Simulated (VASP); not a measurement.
# ReF3 (Pm-3m) in VASP: notebook

The runs below take ReF3 through single point, with PBEsol.

Program: VASP 6.6.1. These are calculated values, not measurements. Logs are shortened: lines on timing, memory, paths and dates and some standing lists are left out, and cuts for length are marked.

## (1) The structure

It takes space group Pm-3m (No. 221, cubic). Conventional cell: a = 4.021 Å, b = 4.021 Å, c = 4.021 Å, α = 90.00°, β = 90.00°, γ = 90.00°. Around Re (site symmetry m-3m) lie 6 F at 2.01 Å. F (site symmetry 4/mmm) has 2 Re at 2.01 Å as nearest neighbours.

The cell comes from a database or a generator and needn't be the stable form of this composition.

## (2) Single point, PBEsol, collinear spin, typed start

Contents of INCAR:

```
SYSTEM = ReF3
PREC = Accurate
ENCUT = 520
EDIFF = 1E-6
ISMEAR = 0
SIGMA = 0.05
LREAL = .FALSE.
LASPH = .TRUE.
NELM = 150
ALGO = Fast
ISIF = 2
LWAVE = .FALSE.
LCHARG = .FALSE.
ISPIN = 2
MAGMOM = 1.07 0 0 0
LORBIT = 11
LMAXMIX = 4
GGA = PS
NBANDS = 26
```

Contents of KPOINTS:

```
Automatic mesh
0
G
  8 8 8
  0 0 0
```

Contents of POSCAR:

```
ReF3
1.0
    4.0209725215      0.0000000000      0.0000000000
    0.0000000000      4.0209725215      0.0000000000
    0.0000000000      0.0000000000      4.0209725215
Re F
1 3
Direct
    0.0000000000      0.0000000000      0.0000000000
    0.5000000000      0.0000000000      0.0000000000
    0.0000000000      0.0000000000      0.5000000000
    0.0000000000      0.5000000000      0.0000000000
```

Potentials or basis: VASP PAW PBE potentials, release 64 (Re, F).

Run with:

```bash
> cat potpaw_PBE.64/Re/POTCAR potpaw_PBE.64/F/POTCAR > POTCAR
> mpirun -np 1 vasp_std > vasp.out
```

OUTCAR:

```text
SYSTEM = ReF3
   PREC = Accurate
   ENCUT = 520
   EDIFF = 1E-6
   ISMEAR = 0
   LREAL = .FALSE.
   LASPH = .TRUE.
   NELM = 150
   ISIF = 2
   ISPIN = 2
   LORBIT = 11
   GGA = PS

 ion  position               nearest neighbor table
   1  0.000  0.000  0.000-   2 2.01   3 2.01   4 2.01   3 2.01   4 2.01   2 2.01
   2  0.500  0.000  0.000-   1 2.01   1 2.01
   3  0.000  0.000  0.500-   1 2.01   1 2.01
   4  0.000  0.500  0.000-   1 2.01   1 2.01

  LATTYP: Found a simple cubic cell.
 ALAT       =     4.0209725215

  Lattice vectors:

 A1 = (   4.0209725215,   0.0000000000,   0.0000000000)
 A2 = (   0.0000000000,   4.0209725215,   0.0000000000)
 A3 = (   0.0000000000,   0.0000000000,   4.0209725215)

Analysis of symmetry for initial positions (statically):
=====================================================================
 Subroutine PRICEL returns:
 Original cell was already a primitive cell.

 Routine SETGRP: Setting up the symmetry group for a
 simple cubic supercell.

 Subroutine GETGRP returns: Found 48 space group operations
 (whereof 48 operations were pure point group operations)
 out of a pool of 48 trial point group operations.

The static configuration has the point symmetry O_h .

Analysis of symmetry for dynamics (positions and initial velocities):
=====================================================================
 Subroutine PRICEL returns:
 Original cell was already a primitive cell.

 Routine SETGRP: Setting up the symmetry group for a
 simple cubic supercell.

 Subroutine GETGRP returns: Found 48 space group operations
 (whereof 48 operations were pure point group operations)
 out of a pool of 48 trial point group operations.

The dynamic configuration has the point symmetry O_h .

Analysis of structural, dynamic, and magnetic symmetry:
=====================================================================
 Subroutine PRICEL returns:
 Original cell was already a primitive cell.

 Routine SETGRP: Setting up the symmetry group for a
 simple cubic supercell.

 Subroutine GETGRP returns: Found 48 space group operations
 (whereof 48 operations were pure point group operations)
 out of a pool of 48 trial point group operations.

The overall configuration has the point symmetry O_h .

 Subroutine INISYM returns: Found 48 space group operations
 (whereof 48 operations are pure point group operations),
 and found     1 'primitive' translations

----------------------------------------------------------------------------------------

                                     Primitive cell

  volume of cell :      65.0120

  direct lattice vectors                    reciprocal lattice vectors
     4.020972522  0.000000000  0.000000000     0.248696054  0.000000000  0.000000000
     0.000000000  4.020972522  0.000000000     0.000000000  0.248696054  0.000000000
     0.000000000  0.000000000  4.020972522     0.000000000  0.000000000  0.248696054

  length of vectors
     4.020972522  4.020972522  4.020972522     0.248696054  0.248696054  0.248696054

  position of ions in fractional coordinates (direct lattice)
     0.000000000  0.000000000  0.000000000
     0.500000000  0.000000000  0.000000000
     0.000000000  0.000000000  0.500000000
     0.000000000  0.500000000  0.000000000

  ion indices of the primitive-cell ions
   primitive index   ion index
                 1           1
                 2           2
                 3           3
                 4           4

----------------------------------------------------------------------------------------

 KPOINTS: Automatic mesh

Automatic generation of k-mesh.
 Grid dimensions read from file:
 generate k-points for:    8    8    8

 Generating k-lattice:

  Cartesian coordinates                     Fractional coordinates (reciprocal lattice)
     0.031087007  0.000000000  0.000000000     0.125000000  0.000000000  0.000000000
     0.000000000  0.031087007  0.000000000     0.000000000  0.125000000  0.000000000
     0.000000000  0.000000000  0.031087007     0.000000000  0.000000000  0.125000000

  Length of vectors
     0.031087007  0.031087007  0.031087007

  Shift w.r.t. Gamma in fractional coordinates (k-lattice)
     0.000000000  0.000000000  0.000000000

 Subroutine IBZKPT returns following result:
 ===========================================

 Found     35 irreducible k-points:

 Following reciprocal coordinates:
            Coordinates               Weight
  0.000000  0.000000  0.000000      1.000000
  0.125000  0.000000  0.000000      6.000000
  0.250000  0.000000  0.000000      6.000000
  0.375000  0.000000  0.000000      6.000000
  0.500000  0.000000  0.000000      3.000000
  0.125000  0.125000  0.000000     12.000000
[... 16 lines left out ...]
  0.375000  0.375000  0.125000     24.000000
  0.500000  0.375000  0.125000     24.000000
 [... further k-points ...]
   k-points           NKPTS =     35   k-points in BZ     NKDIM =     35   number of bands    NBANDS=     26
   number of dos      NEDOS =    301   number of ions     NIONS =      4
   total plane-waves  NPLWV =  27000
   dimension x,y,z NGX =    30 NGY =   30 NGZ =   30
   dimension x,y,z NGXF=    60 NGYF=   60 NGZF=   60
   ions per type =               1   3
   NGX,Y,Z   is equivalent  to a cutoff of  12.40, 12.40, 12.40 a.u.
   NGXF,Y,Z  is equivalent  to a cutoff of  24.81, 24.81, 24.81 a.u.
 SYSTEM =  ReF3
   PREC   = accura    normal or accurate (medium, high low for compatibility)
   ISTART =      0    job   : 0-new  1-cont  2-samecut
   ICHARG =      2    charge: 1-file 2-atom 10-const
   ISPIN  =      2    spin polarized calculation?
   LNONCOLLINEAR =      F non collinear calculations
   LSORBIT =      F    spin-orbit coupling
   LASPH  =      T    aspherical Exc in radial PAW
   ENCUT  =  520.0 eV  38.22 Ry    6.18 a.u.   7.48  7.48  7.48*2*pi/ulx,y,z
   NELM   =    150;   NELMIN=  2; NELMDL= -5     # of ELM steps
   EDIFF  = 0.1E-05   stopping-criterion for ELM
   LREAL  =      F    real-space projection
   EDIFFG = 0.1E-04   stopping-criterion for IOM
   NSW    =      0    number of steps for IOM
   IBRION =     -1    ionic relax: 0-MD 1-quasi-New 2-CG
   NFREE  =      0    steps in history (QN), initial steepest desc. (CG)
   ISIF   =      2    stress and relaxation
   ISYM   =      2    0-nonsym 1-usesym 2-fastsym
   POTIM  = 0.5000    time-step for ionic-motion
   TEBEG  =    0.0;   TEEND  =   0.0 temperature during run
   PSTRESS=    0.0 pullay stress
   NELECT =      28.0000    total number of electrons
   NUPDOWN=      -1.0000    fix difference up-down
   EMIN   =  10.00;   EMAX   =-10.00  energy-range for DOS
   EFERMI =   0.00;   METHOD = LEGACY
   ISMEAR =     0;   SIGMA  =   0.05  broadening in eV -4-tet -1-fermi 0-gaus
   EFERMI_NEDOS =   21; number of points for ismear=-14 and -15
   IALGO  =     68    algorithm
   IMIX   =      4    mixing-type and parameters
     AMIX     =   0.40;   BMIX     =  1.00
     AMIX_MAG =   1.60;   BMIX_MAG =  1.00
  volume/ion in A,a.u.               =      16.25       109.68
  Fermi-wavevector in a.u.,A,eV,Ry     =   1.236317  2.336300 20.796219  1.528479
  Thomas-Fermi vector in A             =   2.370930
   LORBIT       =     11    0 simple, 1 ext, 2 COOP (PROOUT), +10 PAW based schemes
   GGA     = PS    functional components
   LHFCALC =     F    Hartree Fock is set to
   AEXX    =    0.0000 exact exchange contribution
   IVDW    =     0    specifies the selected vdW correction
   LEPSILON=     F    determine dielectric tensor
   LRPA    =     F    only Hartree local field effects (RPA)
 spin polarized calculation
 RMM-DIIS sequential band-by-band and
 Gauss-broadening in eV      SIGMA  =   0.05
  energy-cutoff  :      520.00
  volume of cell :       65.01
 maximum number of plane-waves:      1775
 NGX is ok and might be reduce to    30
   NGX = 15   NGY = 15   NGZ = 15

 number of electron      27.9999958 magnetization      -0.5297600

 number of electron      27.9999958 magnetization       0.7090562

 Free energy of the ion-electron system (eV)
  ---------------------------------------------------
  ext. energy  EPLUGINS =         0.00000000
  ---------------------------------------------------
  free energy    TOTEN  =       -24.47967986 eV

  energy without entropy =      -24.47363531  energy(sigma->0) =      -24.47665759

 E-fermi :   1.9532     XC(G=0):  -8.6970

 val. band max:        1.9390098976   @ k =   0.3750   0.3750   0.1250
 cond. band min:       1.9546332427   @ k =   0.5000   0.3750   0.1250
 fundamental gap:      0.0156233451
 Fermi energy:         1.9531975095

 spin component 1

 k-point     1 :       0.0000    0.0000    0.0000
  band No.  band energies     occupation
      1     -24.3458      1.00000
      2     -23.9496      1.00000
      3     -23.9496      1.00000
      4      -6.3057      1.00000
      5      -6.3057      1.00000
      6      -6.3057      1.00000
[... 18 lines left out ...]
     25      19.5586      0.00000
     26      19.5586      0.00000

 k-point     2 :       0.1250    0.0000    0.0000
  band No.  band energies     occupation
      1     -24.3166      1.00000
      2     -23.9489      1.00000
      3     -23.9194      1.00000
      4      -6.6469      1.00000
      5      -6.2913      1.00000
      6      -6.2912      1.00000
[... 18 lines left out ...]
     25      18.4915      0.00000
     26      18.4915      0.00000

 k-point     3 :       0.2500    0.0000    0.0000
  band No.  band energies     occupation
      1     -24.2598      1.00000
      2     -23.9470      1.00000
      3     -23.8252      1.00000
      4      -7.4686      1.00000
      5      -6.2483      1.00000
      6      -6.2483      1.00000
[... 572 lines left out ...]
 k-point    23 :       0.3750    0.3750    0.1250
  band No.  band energies     occupation
      1     -24.0301      1.00000
      2     -23.7151      1.00000
      3     -23.6892      1.00000
      4      -8.2907      1.00000
      5      -8.1452      1.00000
      6      -6.4916      1.00000
[... 18 lines left out ...]
     25      15.6285      0.00000
     26      18.0877      0.00000

 k-point    24 :       0.5000    0.3750    0.1250
  band No.  band energies     occupation
      1     -24.0209      1.00000
      2     -23.7014      1.00000
      3     -23.6431      1.00000
      4      -8.5433      1.00000
      5      -8.1950      1.00000
      6      -6.5816      1.00000
[... 18 lines left out ...]
     25      15.6292      0.00000
     26      18.0510      0.00000

 [... further k-points ...]

 spin component 2

 k-point     1 :       0.0000    0.0000    0.0000
  band No.  band energies     occupation
      1     -24.2814      1.00000
      2     -23.8858      1.00000
      3     -23.8858      1.00000
      4      -6.2607      1.00000
      5      -6.2607      1.00000
      6      -6.2607      1.00000
[... 18 lines left out ...]
     25      19.6643      0.00000
     26      19.6644      0.00000

 k-point     2 :       0.1250    0.0000    0.0000
  band No.  band energies     occupation
      1     -24.2523      1.00000
      2     -23.8851      1.00000
      3     -23.8559      1.00000
      4      -6.5967      1.00000
      5      -6.2461      1.00000
      6      -6.2461      1.00000
[... 18 lines left out ...]
     25      18.6024      0.00000
     26      18.6025      0.00000

 k-point     3 :       0.2500    0.0000    0.0000
  band No.  band energies     occupation
      1     -24.1956      1.00000
      2     -23.8831      1.00000
      3     -23.7628      1.00000
      4      -7.4031      1.00000
      5      -6.2034      1.00000
      6      -6.2034      1.00000
[... 572 lines left out ...]
 k-point    23 :       0.3750    0.3750    0.1250
  band No.  band energies     occupation
      1     -23.9665      1.00000
      2     -23.6540      1.00000
      3     -23.6282      1.00000
      4      -8.2139      1.00000
      5      -8.0660      1.00000
      6      -6.4437      1.00000
[... 18 lines left out ...]
     25      15.7494      0.00000
     26      18.1545      0.00000

 k-point    24 :       0.5000    0.3750    0.1250
  band No.  band energies     occupation
      1     -23.9573      1.00000
      2     -23.6403      1.00000
      3     -23.5826      1.00000
      4      -8.4618      1.00000
      5      -8.1162      1.00000
      6      -6.4527      1.00000
[... 18 lines left out ...]
     25      15.7346      0.00000
     26      18.0988      0.00000

 [... further k-points ...]
[... 5 lines left out ...]
  --------------------------------------------------------------------------------------
  -------------------------------------------------------------------------------------
  Total       -0.3801654     -0.3801654     -0.3801654     -0.0000000     -0.0000000      0.0000000
  in kB       -9.3689265     -9.3689265     -9.3689265     -0.0000000     -0.0000000      0.0000000
  external PRESSURE =      -9.3689265 kB  Pullay stress =       0.0000000 kB

 VOLUME and BASIS-vectors are now :
 -----------------------------------------------------------------------------
  energy-cutoff  :      520.00
  volume of cell :       65.01
      direct lattice vectors                 reciprocal lattice vectors
     4.020972522  0.000000000  0.000000000     0.248696054  0.000000000  0.000000000
     0.000000000  4.020972522  0.000000000     0.000000000  0.248696054  0.000000000
     0.000000000  0.000000000  4.020972522     0.000000000  0.000000000  0.248696054

 POSITION                                       TOTAL-FORCE (eV/Angst)
 -----------------------------------------------------------------------------------
      0.00000      0.00000      0.00000         0.000000      0.000000      0.000000
      2.01049      0.00000      0.00000         0.000000      0.000000      0.000000
      0.00000      0.00000      2.01049         0.000000      0.000000      0.000000
      0.00000      2.01049      0.00000         0.000000      0.000000      0.000000
 -----------------------------------------------------------------------------------
    total drift:                               -0.000000      0.000000      0.000000

  FREE ENERGIE OF THE ION-ELECTRON SYSTEM (eV)
  ---------------------------------------------------
  free  energy   TOTEN  =       -24.4796798635 eV

  energy  without entropy=      -24.4736353110  energy(sigma->0) =      -24.47665759

 total charge

# of ion       s       p       d       tot
------------------------------------------
    1        0.365   0.487   4.781   5.634
    2        1.725   4.358   0.000   6.082
    3        1.725   4.358   0.000   6.082
    4        1.725   4.358   0.000   6.082
--------------------------------------------------
tot          5.540  13.560   4.781  23.881

 magnetization (x)

# of ion       s       p       d       tot
------------------------------------------
    1        0.003   0.003   0.645   0.651
    2       -0.000   0.034   0.000   0.034
    3       -0.000   0.034   0.000   0.034
    4       -0.000   0.034   0.000   0.034
--------------------------------------------------
tot          0.003   0.105   0.645   0.754
```

Wall time 8.7 min (1 thread of Intel Xeon Platinum 8488C (Sapphire Rapids), shared host); peak memory 0.24 GiB.

What came out:

```yaml
Free_energy: -24.4797 eV
Pressure: -0.9 GPa
Band_gap_on_the_k_mesh: none (metal or under the smearing width)
Net_moment: 0.71 μB per cell
Site_moments: Re +0.65; F +0.03 μB
Valence_electrons_inside_the_program's_atomic_spheres: Re 5.63; F 6.08
```

Caveat: the PAW data sets were made with another functional, which shifts forces and pressure a little. Spin-orbit coupling is left out, which matters for the levels of Re.

(Continued in part 2 of 2.)
